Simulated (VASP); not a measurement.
Computed with PBE GGA with spin-orbit coupling, VASP's PBE PAW potentials (set 64) (plane waves; VASP).

Input for VASP

**KPOINTS_OPT**
```
k-points along high-symmetry lines
5
Line-mode
Reciprocal
  0.000000   0.000000   0.000000 ! GAMMA
  0.000000   0.500000   0.000000 ! M

  0.000000   0.500000   0.000000 ! M
 -0.333333   0.666667   0.000000 ! K

 -0.333333   0.666667   0.000000 ! K
  0.000000   0.000000   0.000000 ! GAMMA

  0.000000   0.000000   0.000000 ! GAMMA
  0.000000   0.000000   0.500000 ! A

  0.000000   0.000000   0.500000 ! A
  0.000000   0.500000   0.500000 ! L

  0.000000   0.500000   0.500000 ! L
 -0.333333   0.666667   0.500000 ! H

 -0.333333   0.666667   0.500000 ! H
  0.000000   0.000000   0.500000 ! A

  0.000000   0.500000   0.500000 ! L
  0.000000   0.500000   0.000000 ! M

 -0.333333   0.666667   0.500000 ! H
 -0.333333   0.666667   0.000000 ! K
```

File KPOINTS:
```
Automatic mesh
0
Gamma
6 6 7
0 0 0
```

**INCAR**
```
! general
SYSTEM    =CoSn
PREC      =Accurate
ENCUT     =400
LREAL     =.FALSE.
LASPH     =.TRUE.

! electronic loop
EDIFF     =1E-6
NELM      =100
ALGO      =Normal
LMAXMIX   =4

! smearing
ISMEAR    =0
SIGMA     =0.05

! functional
GGA       =PE
GGA_COMPAT=.FALSE.

! spin
MAGMOM    =0 0 0 0 0 0 0 0 0 0 0 0 0 0 0 0 0 0
LSORBIT   =.TRUE.

! output
LWAVE     =.FALSE.
LCHARG    =.FALSE.
```

File POSCAR:
```
CoSn
1
    2.6474486501    -4.5855154650     0.0000000000
    2.6474486501     4.5855154650    -0.0000000000
    0.0000000000    -0.0000000000     4.2239677876
Co Sn
3 3
Direct
  0.5000000000   0.0000000000   1.0000000000
  0.5000000000   0.5000000000   0.0000000000
  0.0000000000   0.5000000000   0.0000000000
  0.0000000000   0.0000000000   0.0000000000
  0.3333330000   0.6666670000   0.5000000000
  0.6666670000   0.3333330000   0.5000000000
```

POTCAR, in this order: Co Sn_d (PBE.64 set). Program: vasp_ncl.

The run wrote:

**OSZICAR**
```
       N       E                     dE             d eps       ncg     rms          rms(c)
DAV:   1     0.746811146047E+03    0.74681E+03   -0.25836E+04  4664   0.232E+03
DAV:   2     0.107284588761E+03   -0.63953E+03   -0.62432E+03  4592   0.665E+02
DAV:   3    -0.254308458436E+02   -0.13272E+03   -0.12689E+03  4626   0.258E+02
DAV:   4    -0.356374950014E+02   -0.10207E+02   -0.99753E+01  5362   0.804E+01
DAV:   5    -0.359587716987E+02   -0.32128E+00   -0.31965E+00  5504   0.138E+01    0.146E+01
DAV:   6    -0.376209607180E+02   -0.16622E+01   -0.34374E+01  6010   0.546E+01    0.158E+01
DAV:   7    -0.336088581174E+02    0.40121E+01   -0.15879E+01  5340   0.418E+01    0.512E+00
DAV:   8    -0.334649685055E+02    0.14389E+00   -0.18101E+00  4912   0.853E+00    0.170E+00
DAV:   9    -0.334347114078E+02    0.30257E-01   -0.20154E-01  5608   0.487E+00    0.692E-01
DAV:  10    -0.334339345982E+02    0.77681E-03   -0.14339E-02  5648   0.963E-01    0.451E-01
DAV:  11    -0.334324081564E+02    0.15264E-02   -0.23156E-03  6004   0.486E-01    0.150E-01
DAV:  12    -0.334324049488E+02    0.32076E-05   -0.63268E-04  5750   0.230E-01    0.412E-02
DAV:  13    -0.334324237897E+02   -0.18841E-04   -0.77488E-05  5728   0.754E-02    0.173E-02
DAV:  14    -0.334324274202E+02   -0.36305E-05   -0.87587E-06  5196   0.272E-02    0.105E-02
DAV:  15    -0.334324266187E+02    0.80154E-06   -0.13409E-06  3724   0.113E-02
   1 F= -.33432427E+02 E0= -.33431833E+02  d E =-.118671E-02  mag=    -0.0000     0.0000     0.0000
       N       E                     dE             ncg
       N       E                     dE             ncg
```

File OUTCAR:
```
------------------------ aborting loop because EDIFF is reached ----------------------------------------
  FORCE on cell =-STRESS in cart. coord.  units (eV):
  Direction    XX          YY          ZZ          XY          YZ          ZX
  --------------------------------------------------------------------------------------
  Total       -0.0229540     -0.0229540      0.0889492     -0.0000000      0.0000000     -0.0000000
  in kB       -0.3585930     -0.3585930      1.3895894     -0.0000000      0.0000000     -0.0000000
  external PRESSURE =       0.2241345 kB  Pullay stress =       0.0000000 kB
  volume of cell :      102.56
      direct lattice vectors                 reciprocal lattice vectors
     2.647448650 -4.585515465  0.000000000     0.188861076 -0.109038995  0.000000000
     2.647448650  4.585515465  0.000000000     0.188861076  0.109038995  0.000000000
     0.000000000  0.000000000  4.223967788     0.000000000  0.000000000  0.236744230
 POSITION                                       TOTAL-FORCE (eV/Angst)
 -----------------------------------------------------------------------------------
      1.32372     -2.29276      0.00000        -0.000000     -0.000000      0.000000
      2.64745      0.00000      0.00000        -0.000000     -0.000000      0.000000
      1.32372      2.29276      0.00000        -0.000000     -0.000000      0.000000
      0.00000      0.00000      0.00000        -0.000000     -0.000000      0.000000
      2.64745      1.52851      2.11198        -0.000000     -0.000000      0.000000
      2.64745     -1.52851      2.11198         0.000000      0.000000      0.000000
 -----------------------------------------------------------------------------------
    total drift:                                0.000000     -0.000000      0.000000
  FREE ENERGIE OF THE ION-ELECTRON SYSTEM (eV)
  ---------------------------------------------------
  free  energy   TOTEN  =       -33.4324266187 eV

  energy  without entropy=      -33.4312399071  energy(sigma->0) =      -33.43183326

 Ion:    1  E_soc:     -0.0169394

 Ion:    2  E_soc:     -0.0169394

 Ion:    3  E_soc:     -0.0169394

 Ion:    4  E_soc:     -0.1055770

 Ion:    5  E_soc:     -0.1038611

 Ion:    6  E_soc:     -0.1038611
```
(Selected blocks of OUTCAR.)

The compound is CoSn in the sg191 structure. It was relaxed first.
